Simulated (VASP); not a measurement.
All values below come from PBE GGA, VASP's PBE PAW potentials (set 64) (plane waves; VASP).

VASP input:

**KPOINTS**
```
K-points
0
G
 7 7 7
0 0 0
```

INCAR:
```
LWAVE=.False.
ISMEAR=0
EDIFFG=-0.01
SYSTEM=Be2C
NELM=100
ISIF=2
ENCUT=520
ALGO=Normal   # blocked Davidson
NSW=40   # most ionic steps
PREC=Accurate
SIGMA=0.05   # width (eV)
LREAL=.False.
EDIFF=1E-6
LCHARG=.False.
LASPH=.True.
IBRION=2   # conjugate gradients
GGA=PE
```

File POSCAR:
```
Be2C
1.0
  0.0000000000   2.2134000000   2.2134000000
  2.2134000000   0.0000000000   2.2134000000
  2.2134000000   2.2134000000   0.0000000000
Be C
2 1
Cart
  1.2267000000   1.1567000001   1.1067000000
  3.3201000000   3.3201000000   3.3201000000
  0.0000000000   0.0000000000   0.0000000000
```

POTCAR, in this order: Be C (PBE.64 set). Program: vasp_std.

What does the run give for the energy per atom (σ→0)?

```json
{
  "energy per atom (σ→0)": "-559.7 kJ/mol of atoms"
}
```

**OSZICAR**
```
...
DAV:   4    -0.174012161743E+02   -0.38667E-06   -0.79620E-06  3640   0.285E-02
   5 F= -.17401216E+02 E0= -.17401216E+02  d E =-.939527E-03
       N       E                     dE             d eps       ncg     rms          rms(c)
DAV:   1    -0.174013769309E+02   -0.16114E-03   -0.28868E-02  2816   0.152E+00    0.338E-02
DAV:   2    -0.174013502938E+02    0.26637E-04   -0.22420E-04  4264   0.156E-01    0.177E-02
DAV:   3    -0.174013372972E+02    0.12997E-04   -0.60389E-05  3808   0.589E-02    0.347E-03
DAV:   4    -0.174013373952E+02   -0.97996E-07   -0.20204E-06  3248   0.144E-02
   6 F= -.17401337E+02 E0= -.17401337E+02  d E =-.106075E-02
```

The compound is Be2C in the antifluorite structure. In the starting cell one Be atom is displaced from its ideal site. This run relaxes the ions in a fixed cell, which is stretched beyond its PBE equilibrium volume.
